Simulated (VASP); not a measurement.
# NbTe2: relaxation of the atoms with PBE+D3(BJ)

Slab: NbTe2, a slab with vacuum.

```
CELL_PARAMETERS angstrom
3.84580 0.00000 0.00000
-1.92290 3.33056 0.00000
0.00000 0.00000 32.00000
ATOMIC_POSITIONS crystal
Nb 0.00000 0.00000 0.50000
Te 0.33333 0.66667 0.55864
Te 0.66667 0.33333 0.44136
```

The cell was built by a generator and needn't be a form met in nature.

The cell isn't the ideal one: biaxial strain +0.070, atoms relaxed.

```
Program                : VASP 6.6.1
Task                   : relaxation of the atoms
Functional             : PBE
Dispersion             : D3(BJ)
Potentials or basis    : VASP PAW PBE potentials, release 64 (Nb_sv, Te)
Cutoff                 : 520 eV
k mesh                 : 15 × 15 × 1
Occupations            : gaussian, width 0.1 eV
Spin                   : no spin polarisation
Dipole correction      : yes
Further INCAR settings : ALGO = Fast; EDIFF = 1e-06; IBRION = 2; EDIFFG = -0.01; NSW = 60
```

* Energy gained by relaxing: 40.8 meV/atom
* Ionic steps: 4
* Largest force after relaxing: 0.009 eV/Å
* Band gap on the k mesh: none (metal or under the smearing width)
* Dispersion energy per atom: -0.355 eV

Forces on the atoms (eV/Å):
```
Nb   0.000  0.000  0.000
Te   0.000  0.000  0.009
Te   0.000  0.000 -0.009
```

The path:
```tsv
step	energy change (eV)	largest force (eV/Å)	pressure (GPa)
1	0.0000	1.0312	-1.76
2	-0.0820	0.6094	-1.37
3	-0.1223	0.0136	-0.83
4	-0.1223	0.0086	-0.81
```

Final structure:
```
CELL_PARAMETERS angstrom
3.84580 0.00000 0.00000
-1.92290 3.33056 0.00000
0.00000 0.00000 32.00000
ATOMIC_POSITIONS crystal
Nb 0.00000 0.00000 0.50000
Te 0.33333 0.66667 0.55504
Te 0.66667 0.33333 0.44496
```

Levels at points of the mesh, in eV from the Fermi level:
```csv
k point,band 10,band 11,band 12,band 13,band 14,band 15
"(0.00, 0.00, 0.00)",-1.62,-0.11,-0.11,0.14,0.56,0.56
```

Run time: 9.5 min on 1 thread of Intel(R) Xeon(R) 6975P-C (Granite Rapids), on a shared host, peak memory 0.67 GiB.

The run has no spin-orbit coupling, so splittings on Te are missing.
